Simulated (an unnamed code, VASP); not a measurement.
# Al2Os (Al-Os-Al stack, (111) layers) in two plane-wave programs

One calculation is typed for both programs; each brings its own data sets. How far apart do they land? The structure shown is the end of the unnamed-code relaxation below.

Method: plane waves, with VASP 6.6.1 beside it; LDA, in the unnamed code.

### 1. The starting structure

The cell holds 3 atoms: 2 Al and 1 Os. Cell: a = 2.765 Å, b = 2.765 Å, c = 32.649 Å, α = 90.0°, β = 90.0°, γ = 120.0°. It derives from Al2Os. Vacuum lies along c. The height across the vacuum is the one that the program set for its solve, not the one typed.

As a file:

```cif
data_structure
_symmetry_space_group_name_H-M 'P 1'
_symmetry_Int_Tables_number 1
_cell_length_a 2.7649
_cell_length_b 2.7649
_cell_length_c 32.6491
_cell_angle_alpha 90.000
_cell_angle_beta 90.000
_cell_angle_gamma 120.000
_cell_volume 216.15
loop_
_atom_site_label
_atom_site_type_symbol
_atom_site_fract_x
_atom_site_fract_y
_atom_site_fract_z
_atom_site_occupancy
Al1 Al 0.00000 0.00000 0.17427 1
Al2 Al 0.66667 0.33333 0.29817 1
Os3 Os 0.33333 0.66667 0.23622 1
```

### 2. The unnamed code: relaxation, LDA

The unnamed code runs on its PAW soft_1 files.

This run makes the geometry at which the two programs are then compared.

input.yaml

```yaml
crystal:
  lattice:
    - [2.70946, 0.0, 0.0]
    - [-1.35473, 2.34646, 0.0]
    - [0.0, 0.0, 15.42453]
  atoms:
    - { symbol: Al, position: [0.0, 0.0, 0.3565748] }
    - { symbol: Os, position: [0.33333333, 0.66666667, 0.5] }
    - { symbol: Al, position: [0.66666667, 0.33333333, 0.6434252] }
  periodic: [true, true, false]
kpoints:
  mp_grid: { grid: [12, 12, 1] }
hamiltonian:
  xc: lda
  pseudopotentials: { kind: paw, paw: { folder: soft_1 }, xc_functional: pbe }
scf:
  occupations: { method: gaussian, width: 0.1 }
output:
  forces: true
  stress: true
  eigenvalues: true
relax:
  adjacent_minimum: "off"
  f_tol: 0.005
  max_steps: 80
  cell: { stress_2d_tol: 0.02 }
```

Started as:

```bash
$ dft run input.yaml --threads 4 --pin off --max-ram 12288MiB --backend cpu --events-out ev --progress --plain --runs-dir out
```

Numbers of over 12 decimals in the logs are rounded to 6 here.

What it wrote:

```text
Warning: crystal.periodic: the lattice vector that does not repeat stood 0.000° off the slab's normal, 15.425 Å along it as the deck builds it. The run solves the slab on a vector along the normal, 32.649 Å long, with every atom where it was (on the deck's vector they left 11.00 Å outside them, and the widest stretch free of ions among them is 2.21 Å). A fractional position that the run reports is one of the run's ce [...]
crystal.periodic: the lattice vector that does not repeat stood 0.000° off the slab's normal, 15.425 Å along it as the deck builds it. The run solves the slab on a vector along the normal, 32.649 Å long, with every atom where it was (on the deck's vector they left 11.00 Å outside them, and the widest stretch free of ions among them is 2.21 Å). A fractional position that the run reports is one of the run's cell, which [...]
Engine: dft, aarch64-unknown-linux-gnu
Pseudopotentials: kind: paw
Pseudopotential: Al, paw, valence charge 3, recommended cutoff 420 eV (normal), soft_1/Al.paw
Pseudopotential: Os, paw, valence charge 16, recommended cutoff 420 eV (normal), soft_1/Os.paw
Functional definition: SPW92
  exchange = slater_x
  correlation = pw_c
Crystal: 3 atoms, lattice volume = 207.571 Å³
Basis set: ecut = 420 eV, 4099 PW (Γ)
Bands: 15, of which v1, the nominal top of the filled ones, is band 11 counted from 1 (10 counted from 0)
Symmetry: 12 space group operations
Space group: P-3m1 (ITA 164), of the structure as read, at distance tolerance 5.9e-5 Å
k-points: 19 of 144
Non-local potential: Al, projectors of the file, l = 0: 2, l = 1: 2, l = 2: 1
Non-local potential: Os, projectors of the file, l = 0: 3, l = 1: 2, l = 2: 2, l = 3: 1
PAW form: soft (Blöchl's): semilocal exchange-correlation on the pseudo side does not see the compensation charge
PAW frozen core: Al, regenerated for the run's functional, and the local potential with it (the file was generated under x = pbe(κ = 0.804, μ = 0.219515), c = pbe(β = 0.066725))
PAW frozen core: Os, regenerated for the run's functional, and the local potential with it (the file was generated under x = pbe(κ = 0.804, μ = 0.219515), c = pbe(β = 0.066725))
PAW one-centre angular grid: Al, 110 points (default); XC on 64 Gauss nodes
PAW one-centre angular grid: Os, 590 points (default); XC on 64 Gauss nodes
Initial density: superposition of atomic densities (neutral atoms: chi_scale 0, normalization atom)
Initial wavefunctions: pseudopotential atomic-orbital guess
Functional: x = slater, c = lda
SCF iter   1: F=—  HF=-12145.859750 eV  |F-HF|=—  |Δ(HF+E_count)|=         —  Δρ=2.27e-2  dr2=9.35e0  ethr=3.10e-3  ⟨swp⟩=15.8  Hψ=3344  notcnv=0
preconditioner: auto → LDOS  [insulator: Δε(μ)=0.148 eV  Ē_g=7.019 eV  σ=0.100 eV  W_gap=0.70  n_scr=18 (ndim 8)  ℏωp=9.6 eV  f_vac=0.705  D(μ)=1.27/eV (n_scr^D=10)  ε∞_Penn≈2.9  β→1.0]
[...]
Initial wavefunctions: pseudopotential atomic-orbital guess (no wavefunctions were taken with the density)
iter 1 solved again at ethr=1.91e-7 eV; its pass at ethr=3.10e-3 eV (dr2=4.20e-5 eV) is discarded
SCF iter   1: F=—  HF=-12144.782235 eV  |F-HF|=—  |Δ(HF+E_count)|=         —  Δρ=4.12e-5  dr2=2.76e-7  ethr=1.91e-7  ⟨swp⟩=6.5  Hψ=4412  notcnv=0
preconditioner: auto → LDOS  [metal: Δε(μ)=0.065 eV  Ē_g=6.448 eV  σ=0.100 eV  W_gap=0.36  n_scr=18 (ndim 8)  ℏωp=9.5 eV  f_vac=0.729  D(μ)=1.81/eV (n_scr^D=12)  β→1.0]
SCF iter   2: F=—  HF=-12144.782382 eV  |F-HF|=—  |Δ(HF+E_count)|=   1.47e-4  Δρ=6.20e-6  dr2=7.78e-8  ethr=1.25e-9  ⟨swp⟩=4.3  Hψ=802  notcnv=0
SCF iter   3: F=—  HF=-12144.782381 eV  |F-HF|=—  |Δ(HF+E_count)|=   9.55e-7  Δρ=2.12e-6  dr2=9.07e-9  ethr=3.54e-10  ⟨swp⟩=2.9  Hψ=594  notcnv=0
SCF iter   4: F=—  HF=-12144.782382 eV  |F-HF|=—  |Δ(HF+E_count)|=   8.55e-7  Δρ=3.07e-7  dr2=1.33e-10  ethr=4.12e-11  ⟨swp⟩=4.1  Hψ=718  notcnv=0
SCF iter   5: F=—  HF=-12144.782382 eV  |F-HF|=—  |Δ(HF+E_count)|=   7.91e-8  Δρ=8.73e-8  dr2=3.42e-11  ethr=1.00e-12  ⟨swp⟩=3.3  Hψ=597  notcnv=0
SCF iter   6: F=—  HF=-12144.782382 eV  |F-HF|=—  |Δ(HF+E_count)|=   1.52e-9  Δρ=2.77e-8  dr2=3.89e-12  ethr=1.00e-12  ⟨swp⟩=1.5  Hψ=344  notcnv=0
SCF iter   7: F=-12144.782382 eV  HF=-12144.782382 eV  |F-HF|=1.27e-11  |Δ(HF+E_count)|=  5.64e-11  Δρ=7.46e-9  dr2=2.27e-13  ethr=1.00e-12  ⟨swp⟩=14.1  Hψ=2167  notcnv=0
SCF 6 converged in 7 iterations: F = -12144.782382 eV  dr2 = 2.27e-13
relax step   6: F+E_penalty+E_count = -12144.78238180 eV  Δ(F+E_penalty+E_count) = -6.072e-4 eV  max|allowed force component| = 1.096e-3 eV/Å  Δτ_max = 0.0000 Å  P = +0.024 N/m  Ω = 216.117 Å³  fix = [c, alpha, beta]  reactions: c +0.000 N/m  stress off target by 2.39e-2 N/m on what of the cell is left free  SCF on the basis re-selected at this cell (its energy is not comparable with the rows above)  (7 SCF iters)
[...]
relax step   7: F+E_penalty+E_count = -12144.78238058 eV  Δ(F+E_penalty+E_count) = +1.218e-6 eV  max|allowed force component| = 1.081e-5 eV/Å  Δτ_max = 0.0000 Å  P = +0.001 N/m  Ω = 216.153 Å³  energy of the carried Pulay correction = -2.012e-6 eV  fix = [c, alpha, beta]  reactions: c +0.000 N/m  (5 SCF iters, dr2 threshold 6.88e-10 eV, accepted)
[...]
relax step   8: F+E_penalty+E_count = -12144.78238459 eV  Δ(F+E_penalty+E_count) = -4.008e-6 eV  max|allowed force component| = 8.658e-6 eV/Å  Δτ_max = 0.0000 Å  P = +0.001 N/m  Ω = 216.153 Å³  fix = [c, alpha, beta]  reactions: c +0.000 N/m  stress off target by 6.94e-4 N/m on what of the cell is left free  SCF on the basis re-selected at this cell (its energy is not comparable with the rows above)  (7 SCF iters)
basis re-selected at this cell: Δ(F+E_penalty+E_count) = -4.008e-6 eV, ΔP = -0.000 N/m vs the last step (what re-selecting the basis moved, of the pressure what is left beyond the Pulay correction that the steps carried, after the strain that the cell walked since its last selection, with what the two solves' SCF thresholds leave and, on support functions, any second-order correction that the steps lacked; it is no m [...]
SCF converged after 7 iterations
Free energy (F): -12144.782385 eV
Harris-Foulkes:  -12144.782385 eV  (|F-HF|=3.46e-11)
Internal energy: -12144.773324 eV  (E = F + TS)
E sigma→0 (E₀):  -12144.777854 eV
Entropy (-TS):   -0.009061 eV (-3.020 meV/atom)
Fermi energy:    -4.264267 eV
--- Per-component energies (eV) ---
  E_band       = -594.013234
  E_kinetic    = 541.456410
  E_local      = -46730.735101  (includes V_loc(G=0)·N_el)
  E_nonlocal   = 226.590128
  E_hartree    = 22969.508612
  E_xc         = -307.830863
  E_vxc        = -305.691740  (∫ρ·V_xc dr)
  E_paw        = -9673.676491  (= ΣΔE_a)
  E_vpaw       = -264.650642  (= ΣTr[D̂ρ^β])
  E_aug_tail   = 0.000458  (compensation charges beyond the density's cutoff)
  E_ewald      = 20829.439266
  E_core_change = 0.474256  (= ΣΔE_core)
  E_smearing   = -0.009061  (= −TS)
  E_closure    = 0.000000  (closes the sum)
  Σ components = -12144.782385   (vs F -12144.782385, Δ=0.00e0)
--- Forces (eV/Å), atoms counted from 1 ---
  atom   1  Al     0.00000000     0.00000000     0.00000866
  atom   2  Os    -0.00000000    -0.00000000     0.00000000
  atom   3  Al    -0.00000000    -0.00000000    -0.00000866
  max |Σ_I F_I| component: 4.63e-18 eV/Å
--- 2D stress c σ (N/m, compression-positive) ---
        0.000694       0.000000      -0.000000
        0.000000       0.000694       0.000000
       -0.000000       0.000000       0.000000
  P = ½ c Tr σ = 0.0007 N/m
--- Band table (eV; the first three rows and the last of 19) ---
  k-point 0: bands = [... 7 lower, -7.0995, -6.7002, -6.7002, -6.2143, -4.1012, -4.1012, -1.1351, -0.6957]
  k-point 1: bands = [... 7 lower, -6.9862, -6.9376, -6.4702, -6.3447, -4.1958, -4.0442, -0.9810, -0.4470]
  k-point 2: bands = [... 7 lower, -7.4672, -6.7259, -6.6102, -5.8037, -4.4410, -3.7817, -0.5338, 0.1943]
  k-point 18: bands = [... 7 lower, -8.2283, -8.2283, -5.4116, -3.8401, -3.8401, -2.1813, -2.1813, -1.9891]
--- Relaxed structure (6 steps of the walk, 6 accepted, 2 SCFs on fresh bases) ---
  F+E_penalty+E_count = -12144.78238459 eV   max|allowed force component| = 8.658e-6 eV/Å   (the final SCF, on the basis selected at the relaxed cell)
  cell:  # Å, volume = 216.1530 Å³
    - [2.764903, 0.0, 0]
    - [-1.382451, 2.394476, 0]
    - [0, 0, 32.649065200624]
  atoms:
    - { symbol: Al, position: [8.975015352095646e-18, 0, 0.174268] }
    - { symbol: Os, position: [0.333333, 0.666667, 0.236217] }
    - { symbol: Al, position: [0.666667, 0.333333, 0.298166] }
```

Wall time 12 s (4 threads of Arm Neoverse V1, shared host); peak memory 0.48 GiB.

Reading the cycles: dr2 is the Hartree energy of the density residual (eV), the measure of convergence; HF is the Harris–Foulkes estimate of the energy, which meets the free energy F at convergence.

### 3. VASP: single point, LDA, pair 1

The same cell, functional (in two slightly different forms), mesh and smearing now go to VASP, with its own data sets.

Lines of VASP's logs that name or quote its potential files are left out.

INCAR

```
SYSTEM = Al2Os
PREC = Accurate
ENCUT = 520
EDIFF = 1E-06
NELM = 120
ISMEAR = 0
SIGMA = 0.1
LREAL = .FALSE.
ALGO = Normal
GGA = PW92
NBANDS = 13
LASPH = .TRUE.
LORBIT = 11
LWAVE = .FALSE.
LCHARG = .FALSE.
ISIF = 2
LDIPOL = .TRUE.
IDIPOL = 3
DIPOL = 0.5 0.5 0.236
LVHAR = .TRUE.
GGA_COMPAT = .FALSE.
NELMDL = -8
KPAR = 2
```

POSCAR

```
Al2Os
1.0
    2.7649029860      0.0000000000      0.0000000000
   -1.3824514930      2.3944762249      0.0000000000
    0.0000000000      0.0000000000     32.6490652006
Al Os
2 1
Direct
    1.0000000000      0.0000000000      0.1742679601
    0.6666666666      0.3333333334      0.2981660868
    0.3333333333      0.6666666667      0.2362170234
```

KPOINTS

```
Automatic mesh
0
Gamma
12 12 1
0 0 0
```

Potentials, in the order of the species: Al and Os (LDA family, release 64).

Started as:

```bash
$ mpirun -np 2 vasp_std
```

What it wrote:

```text
[banner, memory and clock lines left out]
running    2 mpi-ranks, on    1 nodes
 distrk:  each k-point on    1 cores,    2 groups
 distr:  one band on    1 cores,    1 groups

 POSCAR found type information on POSCAR AlOs
 POSCAR found :  2 types and       3 ions
|                                                                             |
|               ----> ADVICE to this user running VASP <----                  |
|                                                                             |
|     You enforced a specific xc type in the INCAR file but a different       |
|     [... a line on the potential file left out ...]
|     I HOPE YOU KNOW WHAT YOU ARE DOING!                                     |
|                                                                             |

 LDA part: xc-table for (Slater(with rela. corr.)+PW92), standard interpolation
 POSCAR, INCAR and KPOINTS ok, starting setup
 FFT: planning ... GRIDC
 FFT: planning ... GRID_SOFT
 FFT: planning ... GRID
 WAVECAR not read
 entering main loop
       N       E                     dE             d eps       ncg     rms          rms(c)
DAV:   1     0.768845882207E+02    0.76885E+02   -0.46123E+03   494   0.770E+02
DAV:   2    -0.145552346587E+02   -0.91440E+02   -0.85252E+02   869   0.155E+02
DAV:   3    -0.216785659569E+02   -0.71233E+01   -0.68719E+01   627   0.482E+01
DAV:   4    -0.218668125119E+02   -0.18825E+00   -0.18160E+00   635   0.974E+00
DAV:   5    -0.218727615006E+02   -0.59490E-02   -0.59468E-02   673   0.163E+00
DAV:   6    -0.218731274570E+02   -0.36596E-03   -0.36595E-03   776   0.367E-01
DAV:   7    -0.218731415493E+02   -0.14092E-04   -0.14093E-04   769   0.457E-02
DAV:   8    -0.218731420518E+02   -0.50243E-06   -0.50225E-06   687   0.830E-03    0.227E+01
DAV:   9    -0.208172648066E+02    0.10559E+01   -0.11161E+00   599   0.690E+00    0.102E+01
DAV:  10    -0.205625380683E+02    0.25473E+00   -0.78314E-01   638   0.567E+00    0.670E-01
DAV:  11    -0.205519833888E+02    0.10555E-01   -0.44415E-02   580   0.123E+00    0.217E-01
DAV:  12    -0.205487916999E+02    0.31917E-02   -0.41548E-03   688   0.457E-01    0.137E-01
DAV:  13    -0.205482043344E+02    0.58737E-03   -0.87202E-04   689   0.235E-01    0.833E-02
DAV:  14    -0.205479658645E+02    0.23847E-03   -0.56776E-04   609   0.119E-01    0.366E-02
[...]
DAV:  18    -0.205497937111E+02   -0.32997E-03   -0.20837E-05   524   0.156E-02    0.351E-03
DAV:  19    -0.205498977652E+02   -0.10405E-03   -0.45026E-06   578   0.610E-03    0.221E-03
DAV:  20    -0.205499395292E+02   -0.41764E-04   -0.24008E-06   545   0.493E-03    0.924E-04
DAV:  21    -0.205499587811E+02   -0.19252E-04   -0.65095E-07   495   0.234E-03    0.639E-04
DAV:  22    -0.205499664067E+02   -0.76256E-05   -0.28409E-07   429   0.145E-03    0.200E-04
DAV:  23    -0.205499687575E+02   -0.23508E-05   -0.82213E-08   357   0.805E-04    0.200E-04
DAV:  24    -0.205499702251E+02   -0.14675E-05   -0.40036E-08   392   0.560E-04    0.875E-05
DAV:  25    -0.205499706234E+02   -0.39833E-06   -0.80742E-09   357   0.337E-04
   1 F= -.20549971E+02 E0= -.20545356E+02  d E =-.922854E-02
```

OUTCAR, selected parts (step 3):

```text
ion  position               nearest neighbor table
   1  0.000  0.000  0.174-   3 2.58   3 2.58   3 2.58
   2  0.667  0.333  0.298-   3 2.58   3 2.58   3 2.58
   3  0.333  0.667  0.236-   1 2.58   1 2.58   1 2.58   2 2.58   2 2.58   2 2.58

  LATTYP: Found a hexagonal cell.
 ALAT       =     2.7649029860
 C/A-ratio  =    11.8083944955

 Subroutine GETGRP returns: Found 12 space group operations
 (whereof  6 operations were pure point group operations)

The static configuration has the point symmetry C_3v.
 The point group associated with its full space group is D_3d.

 Found     19 irreducible k-points:

   k-points           NKPTS =     19   k-points in BZ     NKDIM =     19   number of bands    NBANDS=     13

   dimension x,y,z NGX =    24 NGY =   24 NGZ =  250
   dimension x,y,z NGXF=    48 NGYF=   48 NGZF=  500

   ENCUT  =  520.0 eV  38.22 Ry    6.18 a.u.   5.14  5.14 60.71*2*pi/ulx,y,z

   NELECT =      14.0000    total number of electrons

 k-points in reciprocal lattice and weights: Automatic mesh
   0.00000000  0.00000000  0.00000000       0.007
   0.08333333 -0.00000000  0.00000000       0.042
   0.16666667 -0.00000000  0.00000000       0.042
   0.25000000 -0.00000000  0.00000000       0.042
   0.33333333 -0.00000000  0.00000000       0.042
   0.41666667 -0.00000000  0.00000000       0.042
   0.50000000 -0.00000000  0.00000000       0.021
   0.08333333  0.08333333  0.00000000       0.042
   0.16666667  0.08333333  0.00000000       0.083
[...]
0.33333333  0.25000000  0.00000000       0.083
   0.33333333  0.33333333  0.00000000       0.014

 dipolmoment           0.000000      0.000000      0.000001 electrons x Angstroem

 average (electrostatic) potential at core
       1 -80.2220       2 -80.2219       3 -53.8166

 E-fermi :  -1.5528

 k-point     1 :       0.0000    0.0000    0.0000
  band No.  band energies     occupation
    ...
      3      -8.3462      2.00000
      4      -4.3917      2.00000
      5      -3.9985      2.00000
      6      -3.9985      2.00000
      7      -3.5010      2.00000
      8      -1.3996      0.03031
      9      -1.3996      0.03031
     10       1.5809      0.00000
     11       2.0261      0.00000
     12       2.7138      0.00000
    ...

 k-point     2 :       0.0833   -0.0000    0.0000
  band No.  band energies     occupation
    ...
      3      -8.1115      2.00000
      4      -4.2787      2.00000
      5      -4.2316      2.00000
      6      -3.7680      2.00000
      7      -3.6323      2.00000
      8      -1.4934      0.40129
      9      -1.3393      0.00253
     10       1.7352      0.00000
     11       2.2724      0.00000
     12       2.8948      0.00000
    ...

 k-point     3 :       0.1667   -0.0000    0.0000
  band No.  band energies     occupation
    ...
      4      -4.7554      2.00000
      5      -4.0136      2.00000
      6      -3.9015      2.00000
      7      -3.1006      2.00000
      8      -1.7367      1.99071
      9      -1.0705      0.00000
     10       2.1834      0.00000
     11       2.9110      0.00000
     12       3.4369      0.00000
     13       3.7301      0.00000

  Total        0.1457340      0.1457340      0.0661177      0.0000000      0.0000000      0.0000000
  in kB        1.0802150      1.0802150      0.4900803      0.0000000      0.0000000      0.0000000
  external PRESSURE =       0.8835034 kB  Pullay stress =       0.0000000 kB

  energy-cutoff  :      520.00
  volume of cell :      216.15
      direct lattice vectors                 reciprocal lattice vectors
     2.764902986  0.000000000  0.000000000     0.361676343  0.208813934  0.000000000
    -1.382451493  2.394476225  0.000000000     0.000000000  0.417627868  0.000000000
     0.000000000  0.000000000 32.649065201     0.000000000  0.000000000  0.030628748

 POSITION                                       TOTAL-FORCE (eV/Angst)
 -----------------------------------------------------------------------------------
      0.00000      0.00000      5.68969         0.000000     -0.000000     -0.021466
      1.38245      0.79816      9.73484        -0.000000      0.000000      0.021466
     -0.00000      1.59632      7.71226        -0.000000      0.000000      0.000000
 -----------------------------------------------------------------------------------
    total drift:                                0.000000     -0.000000      0.000005

  FREE ENERGIE OF THE ION-ELECTRON SYSTEM (eV)
  ---------------------------------------------------
  free  energy   TOTEN  =       -20.5499706234 eV

  energy  without entropy=      -20.5407420792  energy(sigma->0) =      -20.54535635

 vacuum level on the upper side and lower side of the slab         2.714         2.714

 total charge
# of ion       s       p       d       tot
------------------------------------------
    1        0.434   0.381   0.000   0.815
    2        0.434   0.381   0.000   0.815
    3        0.668   0.645   6.436   7.749
--------------------------------------------------
tot          1.536   1.407   6.436   9.378

[... 3 further parts left out ...]
```

The run ends at a pressure of 0.09 GPa, with forces up to 0.021 eV/Å.

[end of part 1 of 2]

[Lines on the potential files, build, host, timing and source positions are cut from VASP's logs without a mark.]

[Logs are printed without paths, hosts, clocks, repeated set-up lines and the standing remarks that a program may print on its own settings, such as how far it seeks lower states.]

[Hosts, paths, dates, database ids (printed as entryN), source tags and the programs' standing remarks are cut or masked in the printed files.]

[VASP runs that did not converge can be left out without a line of their own.]
